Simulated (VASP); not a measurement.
Here is the system:

```
CELL_PARAMETERS angstrom
      1.61225    -2.79250     0.00000
      1.61225     2.79250     0.00000
      0.00000     0.00000     5.53424
ATOMIC_POSITIONS crystal
  Mn 0.00000 0.00000 0.50000
  Mn 0.00000 0.00000 0.00000
  As 0.33333 0.66667 0.25000
  As 0.66667 0.33333 0.75000
```
Starting moments (μB, in the order of the record's atoms Mn Mn As As): 2.9 2.9 -0.1 -0.1.

The numbers are results of PBE GGA, VASP's PBE PAW potentials (set 64) (plane waves; VASP), not measurements. Numerical set-up: 500 eV cut-off, 11×11×6 Γ-centred mesh, first-order Methfessel-Paxton smearing of 0.10 eV, potentials Mn_pv As.

Energy and stress use the plane-wave basis of the starting cell.

Q: The ions, cell shape and volume at an external pressure of 45.0 GPa are relaxed. What does this cell relax into?

A: 
```
CELL_PARAMETERS angstrom
      1.56762    -2.71518     0.00000
      1.56762     2.71518     0.00000
      0.00000     0.00000     5.53290
ATOMIC_POSITIONS crystal
  Mn 0.00000 0.00000 0.50000
  Mn 0.00000 0.00000 0.00000
  As 0.33333 0.66667 0.25000
  As 0.66667 0.33333 0.75000
```
Space group P6_3/mmc (194), at a tolerance of 0.03 Å. The cell ends with 1.94 μB, on the sites 1.03 1.03 -0.05 -0.05 μB.

Q: How do energy and volume change from the first to the last step?

A: The energy (σ→0) changes by +159.1 meV/atom and the volume by -5.5 %, in 8 ionic steps.

```csv
step,E(σ→0) (eV),max force (eV/Å),pressure (GPa),volume (Å³)
1,-27.1490,0.000,30.05,49.83
2,-24.3273,0.000,93.35,41.91
3,-26.5734,0.000,44.63,47.34
4,-26.5596,0.000,44.94,47.29
5,-26.5455,0.000,45.26,47.24
6,-26.5383,0.000,45.10,47.21
7,-26.5198,0.000,45.01,47.13
8,-26.5127,0.000,45.02,47.10
```

The compound is MnAs in the NiAs type structure. This run relaxes it under an external pressure of 45 GPa. Symmetry was kept, so distortions that lower it aren't found.
